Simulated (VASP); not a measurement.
Method: LDA (Ceperley-Alder, Perdew-Zunger), VASP's LDA PAW potentials (set 64) (plane waves; VASP).

The input files of a VASP run:

POSCAR:
```
VN
1
   -0.0000000000     2.0236459651     2.0236459651
    2.0236459651    -0.0000000000     2.0236459651
    2.0236459651     2.0236459651    -0.0000000000
V N
1 1
Direct
  0.0000000000   0.0000000000   0.0000000000
  0.5000000000   0.5000000000   0.5000000000
```

KPOINTS:
```
Automatic mesh
0
Gamma
15 15 15
0 0 0
```

INCAR:
```
# general
SYSTEM  = VN
PREC    = Accurate
ENCUT   = 620
LREAL   = .FALSE.
LASPH   = .TRUE.

# electronic loop
EDIFF   = 1E-6
NELM    = 100
ALGO    = Normal
LMAXMIX = 4

# smearing
ISMEAR  = 1
SIGMA   = 0.1

# ions
IBRION  = 2
NSW     = 40
ISIF    = 3
EDIFFG  = -0.02

# output
LWAVE   = .FALSE.
LCHARG  = .FALSE.
```

POTCAR, in this order: V_sv N (LDA.64 set). Program: vasp_std.

The resulting files:

File OSZICAR:
```
       N       E                     dE             d eps       ncg     rms          rms(c)
DAV:   1     0.161404964881E+03    0.16140E+03   -0.11087E+04  3120   0.180E+03
DAV:   2    -0.186664206435E+02   -0.18007E+03   -0.17404E+03  3330   0.455E+02
DAV:   3    -0.266688433998E+02   -0.80024E+01   -0.78765E+01  3406   0.969E+01
DAV:   4    -0.267782097572E+02   -0.10937E+00   -0.10912E+00  3565   0.107E+01
DAV:   5    -0.267794637789E+02   -0.12540E-02   -0.12538E-02  3431   0.106E+00    0.336E+01
DAV:   6    -0.226455086040E+02    0.41340E+01   -0.31583E+01  3933   0.748E+01    0.964E+00
DAV:   7    -0.216758966956E+02    0.96961E+00   -0.76001E+00  3719   0.366E+01    0.110E+01
DAV:   8    -0.215689014356E+02    0.10700E+00   -0.93927E-01  3384   0.147E+01    0.211E+00
DAV:   9    -0.215230961192E+02    0.45805E-01   -0.11936E-01  3793   0.537E+00    0.342E-01
DAV:  10    -0.215225924067E+02    0.50371E-03   -0.68166E-03  3265   0.102E+00    0.263E-01
DAV:  11    -0.215224283675E+02    0.16404E-03   -0.37693E-04  3250   0.279E-01    0.407E-02
DAV:  12    -0.215224312746E+02   -0.29070E-05   -0.16712E-05  3180   0.514E-02    0.408E-02
DAV:  13    -0.215224279258E+02    0.33488E-05   -0.10906E-05  3140   0.489E-02    0.276E-03
DAV:  14    -0.215224279303E+02   -0.44633E-08   -0.23519E-07  1560   0.539E-03
   1 F= -.21522428E+02 E0= -.21522005E+02  d E =-.215224E+02
```

OUTCAR:
```
------------------------ aborting loop because EDIFF is reached ----------------------------------------
  FORCE on cell =-STRESS in cart. coord.  units (eV):
  Direction    XX          YY          ZZ          XY          YZ          ZX
  --------------------------------------------------------------------------------------
  Total       -0.0251986     -0.0251986     -0.0251986      0.0000000      0.0000000      0.0000000
  in kB       -2.4358642     -2.4358642     -2.4358642      0.0000000      0.0000000      0.0000000
  external PRESSURE =      -2.4358642 kB  Pullay stress =       0.0000000 kB
  volume of cell :       16.57
      direct lattice vectors                 reciprocal lattice vectors
     0.000000000  2.023645965  2.023645965    -0.247078792  0.247078792  0.247078792
     2.023645965  0.000000000  2.023645965     0.247078792 -0.247078792  0.247078792
     2.023645965  2.023645965  0.000000000     0.247078792  0.247078792 -0.247078792
  FREE ENERGIE OF THE ION-ELECTRON SYSTEM (eV)
  ---------------------------------------------------
  free  energy   TOTEN  =       -21.5224279303 eV

  energy  without entropy=      -21.5211583736  energy(sigma->0) =      -21.52200474

 reached required accuracy - stopping structural energy minimisation
```
(Selected blocks of OUTCAR.)

The compound is VN in the rock salt structure, which distorts at low temperature. It was relaxed first, which changed the volume by -7 %. The run is not spin-polarised, so no magnetic state was tried. VASP warned that the highest band is occupied, so more bands are needed.
